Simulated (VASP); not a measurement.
Set up this calculation in VASP 6.6.1, as the native input.

| Quantity | Value |
| --- | --- |
| Task | density of states |
| Functional | LDA |
| Potentials or basis | VASP PAW LDA potentials, release 64 (Cu, F) |
| Cutoff | 520 eV |
| k mesh | 10 × 10 × 6 |
| Occupations | fermi-dirac, width 0.05 eV |
| Spin | no spin polarisation |
| k mesh for the DOS | 15 × 15 × 9 |
| Occupations for the DOS | tetrahedron |
| Further INCAR settings | ALGO = Normal; EDIFF = 1e-06; NBANDS = 20 |

The system is CuF2.

```xyz
3
Lattice="2.9367 0.0000 0.0000 -1.4683 2.5432 0.0000 0.0000 0.0000 4.7375" Properties=species:S:1:pos:R:3 pbc="T T T"
Cu    0.0000    0.0000    0.0000
F     0.0000    1.6955    1.1938
F     1.4683    0.8477    3.5436
```

The cell comes from a database or a generator and needn't be the stable form of this composition.

One way to write it, as run:

POSCAR

```
CuF2
1.0
    2.9366921300      0.0000000000      0.0000000000
   -1.4683460700      2.5432499900      0.0000000000
    0.0000000000      0.0000000000      4.7374939100
Cu F
1 2
Direct
    0.0000000000      0.0000000000      0.0000000000
    0.3333333333      0.6666666667      0.2520000000
    0.6666666667      0.3333333333      0.7480000000
```

INCAR.step1

```
PREC = Accurate
ENCUT = 520
EDIFF = 1E-6
ISMEAR = -1
SIGMA = 0.05
LREAL = False
LASPH = True
NELM = 100
ALGO = Normal
ISIF = 2
LWAVE = False
LCHARG = True
LMAXMIX = 4
NBANDS = 20
```

KPOINTS.step1

```
Automatic mesh
0
Gamma
  10 10 6
```

INCAR.step2

```
PREC = Accurate
ENCUT = 520
EDIFF = 1E-6
ISMEAR = -5
SIGMA = 0.05
LREAL = False
LASPH = True
NELM = 100
ALGO = Normal
ISIF = 2
LWAVE = False
LCHARG = False
LMAXMIX = 4
LORBIT = 10
NBANDS = 20
NEDOS = 2001
ICHARG = 11
```

KPOINTS.step2

```
Automatic mesh
0
Gamma
  15 15 9
```

Potentials or basis: VASP PAW LDA potentials, release 64 (Cu, F).

Launch:

```sh
$ cat potpaw_LDA.64/Cu/POTCAR potpaw_LDA.64/F/POTCAR > POTCAR
$ cp INCAR.step1 INCAR
$ cp KPOINTS.step1 KPOINTS
$ mpirun -np 1 vasp_std > vasp.out
$ cp INCAR.step2 INCAR
$ cp KPOINTS.step2 KPOINTS
$ mpirun -np 1 vasp_std > vasp.out
```

Results of the run:

```
Valence electrons inside the program's atomic spheres : Cu 9.67; F 5.99
```

Caveat: an odd number of electrons without spin polarisation forces a metal; a magnetic or distorted state may lie lower; the run has no spin polarisation; semilocal functionals often make such compounds metallic where correlation or magnetic order opens a gap, which also shifts bond lengths.

Run time: 41 s on 1 thread of Intel(R) Xeon(R) 6975P-C (Granite Rapids) (shared host), peak memory 0.24 GiB.
